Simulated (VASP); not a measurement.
A convergence study with VASP on BN (wurtzite): one setting is varied, all else stays as given below, so the limit is that of these other settings. Each run relaxes cell and ions from the cell shown. The basis is that of the starting cell, so low cut-offs carry a Pulay error.

```yaml
crystal:
  lattice:
    - [1.27500, -2.20837, 0.00000]
    - [1.27500, 2.20837, 0.00000]
    - [0.00000, 0.00000, 4.22000]
  atoms:
    - { symbol: B, position: [0.66667, 0.33333, 0.50000] }
    - { symbol: B, position: [0.33333, 0.66667, 0.00000] }
    - { symbol: N, position: [0.66667, 0.33333, 0.87500] }
    - { symbol: N, position: [0.33333, 0.66667, 0.37500] }
```

Level of theory: PBE GGA, VASP's PBE PAW potentials (set 64) (plane waves; VASP). The tightest run used: 800 eV cut-off, 8×8×4 Γ-centred mesh, Gaussian smearing of 0.050 eV, potentials B N.

```json
[
 {"setting": "ENCUT = 250", "relaxed volume (Å³/atom)": "5.263", "E (eV/atom)": "-8.9140", "plane waves": "233"},
 {"setting": "ENCUT = 300", "relaxed volume (Å³/atom)": "5.558", "E (eV/atom)": "-8.7555", "plane waves": "300"},
 {"setting": "ENCUT = 350", "relaxed volume (Å³/atom)": "5.746", "E (eV/atom)": "-8.7019", "plane waves": "364"},
 {"setting": "ENCUT = 400", "relaxed volume (Å³/atom)": "5.880", "E (eV/atom)": "-8.7068", "plane waves": "442"},
 {"setting": "ENCUT = 450", "relaxed volume (Å³/atom)": "5.952", "E (eV/atom)": "-8.7095", "plane waves": "549"}
]
```

Problem. These are the cheaper rows. Estimate the results at ENCUT = 800, and how far the last row shown lies from them.

Solution. 
```
quantity                  tightest run  last row shown is off by
------------------------  ------------  ------------------------
relaxed volume (Å³/atom)         5.973                    -0.021
E (eV/atom)                    -8.7125                    0.0030
```

The compound is BN in the wurtzite structure, a metastable high-pressure form.
